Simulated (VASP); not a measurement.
Calculation: PBE GGA, VASP's PBE PAW potentials (set 64) (plane waves; VASP 6.6.1).

A VASP calculation is set up with these files.

**KPOINTS**
```
Automatic
0
Gamma
  3 3 3
```

File POSCAR:
```
In4As3Sb
6.3038910
  1.0000000500   0.0000000000   0.0000000000
  0.0000000000   1.0000000500   0.0000000000
  0.0000000000   0.0000000000   1.0000000500
In Sb As
4 1 3
Cart
  0.9921320787   0.9921320787   0.9921320787
  0.5078679963   0.5078679963   0.9921320787
  0.5078679963   0.9921320787   0.5078679963
  0.9921320787   0.5078679963   0.5078679963
  0.2500000125   0.2500000125   0.2500000125
  0.7500000375   0.7500000375   0.2500000125
  0.7500000375   0.2500000125   0.7500000375
  0.2500000125   0.7500000375   0.7500000375
```

INCAR:
```
PREC=Accurate
EDIFF=1E-6   ! SCF stop (eV)
LREAL=F
ALGO=Normal   ! blocked Davidson
LWAVE=F
LASPH=T
ENCUT=400
GGA=PE
NELM=100   ! most electronic steps
LCHARG=T
SIGMA=0.05   ! width (eV)
LMAXMIX=4   ! l cut-off of mixed one-centre charges
SYSTEM=In4As3Sb
ISMEAR=0
```

POTCAR, in this order: In_d Sb As (PBE.64 set). Program: vasp_std.

The resulting files:

**OSZICAR**
```
       N       E                     dE             d eps       ncg     rms          rms(c)
DAV:   1     0.613678197184E+03    0.61368E+03   -0.27450E+04   344   0.147E+03
DAV:   2     0.479930823944E+02   -0.56569E+03   -0.55765E+03   352   0.402E+02
DAV:   3    -0.265024003291E+02   -0.74495E+02   -0.72785E+02   418   0.170E+02
DAV:   4    -0.306021635694E+02   -0.40998E+01   -0.40797E+01   400   0.405E+01
DAV:   5    -0.307750234477E+02   -0.17286E+00   -0.17273E+00   514   0.781E+00    0.857E+00
DAV:   6    -0.299468444410E+02    0.82818E+00   -0.18874E+00   469   0.128E+01    0.454E+00
DAV:   7    -0.298996555273E+02    0.47189E-01   -0.78948E-01   509   0.391E+00    0.136E+00
DAV:   8    -0.298998607859E+02   -0.20526E-03   -0.82112E-02   469   0.243E+00    0.564E-01
DAV:   9    -0.299014940743E+02   -0.16333E-02   -0.85954E-03   450   0.742E-01    0.316E-01
DAV:  10    -0.299027623967E+02   -0.12683E-02   -0.20834E-03   442   0.211E-01    0.125E-01
DAV:  11    -0.299030746596E+02   -0.31226E-03   -0.35795E-04   402   0.103E-01    0.309E-02
DAV:  12    -0.299030978598E+02   -0.23200E-04   -0.69783E-05   429   0.456E-02    0.241E-02
DAV:  13    -0.299031046430E+02   -0.67832E-05   -0.18687E-05   394   0.278E-02    0.773E-03
DAV:  14    -0.299031062166E+02   -0.15736E-05   -0.86065E-07   248   0.609E-03    0.354E-03
DAV:  15    -0.299031063084E+02   -0.91776E-07   -0.10867E-06   271   0.631E-03
   1 F= -.29903106E+02 E0= -.29901678E+02  d E =-.285671E-02
```

**OUTCAR**
```
------------------------ aborting loop because EDIFF is reached ----------------------------------------
  FORCE on cell =-STRESS in cart. coord.  units (eV):
  Direction    XX          YY          ZZ          XY          YZ          ZX
  --------------------------------------------------------------------------------------
  Total        0.0653506      0.0653506      0.0653506     -0.0000000     -0.0000000     -0.0000000
  in kB        0.4179592      0.4179592      0.4179592     -0.0000000     -0.0000000     -0.0000000
  external PRESSURE =       0.4179592 kB  Pullay stress =       0.0000000 kB
  volume of cell :      250.51
      direct lattice vectors                 reciprocal lattice vectors
     6.303891315  0.000000000  0.000000000     0.158632177  0.000000000  0.000000000
     0.000000000  6.303891315  0.000000000     0.000000000  0.158632177  0.000000000
     0.000000000  0.000000000  6.303891315     0.000000000  0.000000000  0.158632177
 POSITION                                       TOTAL-FORCE (eV/Angst)
 -----------------------------------------------------------------------------------
      6.25429      6.25429      6.25429        -0.014502     -0.014502     -0.014502
      3.20154      3.20154      6.25429         0.014502      0.014502     -0.014502
      3.20154      6.25429      3.20154         0.014502     -0.014502      0.014502
      6.25429      3.20154      3.20154        -0.014502      0.014502      0.014502
      1.57597      1.57597      1.57597         0.000000      0.000000      0.000000
      4.72792      4.72792      1.57597         0.000000      0.000000      0.000000
      4.72792      1.57597      4.72792         0.000000      0.000000      0.000000
      1.57597      4.72792      4.72792         0.000000      0.000000      0.000000
 -----------------------------------------------------------------------------------
    total drift:                                0.000000      0.000000      0.000000
  FREE ENERGIE OF THE ION-ELECTRON SYSTEM (eV)
  ---------------------------------------------------
  free  energy   TOTEN  =       -29.9031063084 eV

  energy  without entropy=      -29.9002495987  energy(sigma->0) =      -29.90167795
```
(Selected blocks of OUTCAR.)

**OUTCAR**
```
 val. band max:        4.0285510617   @ k =   0.0000   0.0000   0.0000

 cond. band min:       4.7821124196   @ k =   0.3333   0.3333   0.3333


 Fermi energy:         4.0437795599

 k-point     1 :       0.0000    0.0000    0.0000
  band No.  band energies     occupation
      1     -10.4512      2.00000
      2     -10.4512      2.00000
      3     -10.4367      2.00000
      4     -10.3318      2.00000
      5     -10.3318      2.00000
      6     -10.3318      2.00000
      7     -10.2851      2.00000
      8     -10.2851      2.00000
      9     -10.2851      2.00000
     10     -10.2692      2.00000
     11     -10.2692      2.00000
     12     -10.2692      2.00000
     13     -10.2642      2.00000
     14     -10.2642      2.00000
     15     -10.2642      2.00000
     16     -10.2423      2.00000
     17     -10.2423      2.00000
     18     -10.2267      2.00000
     19     -10.2267      2.00000
     20     -10.2267      2.00000
     21      -7.2282      2.00000
     22      -5.7806      2.00000
     23      -5.7806      2.00000
     24      -4.6112      2.00000
     25      -1.5689      2.00000
     26      -1.5689      2.00000
     27      -1.5689      2.00000
     28       1.8727      2.00000
     29       1.8727      2.00000
     30       1.8727      2.00000
     31       1.9526      2.00000
     32       1.9526      2.00000
     33       1.9526      2.00000
     34       3.3429      2.00000
     35       4.0286      1.33333
     36       4.0286      1.33333
     37       4.0286      1.33333
     38       5.5819      0.00000
     39       5.6560      0.00000
     40       5.6560      0.00000
     41       5.8379      0.00000
     42       5.8379      0.00000
     43       5.8379      0.00000

 k-point     2 :       0.3333    0.0000    0.0000
  band No.  band energies     occupation
      1     -10.4410      2.00000
      2     -10.4320      2.00000
      3     -10.4184      2.00000
      4     -10.3606      2.00000
      5     -10.3200      2.00000
...
```

Unless said otherwise, spin-orbit coupling is left out, though it shifts the bands of the heavy elements here.

The structure was generated: In4As3Sb was put into an ordered model structure (P-43m), which need not be its known phase. It was relaxed first, which changed the volume by +7 %. The k-mesh is coarse (spacing up to 0.33 per Å, 2π included), so the numbers may not be converged in it. The printed band edges don't enclose a true gap: the threefold level at Γ (bands 35 to 37) is only partly filled, so PBE makes this cell gapless.
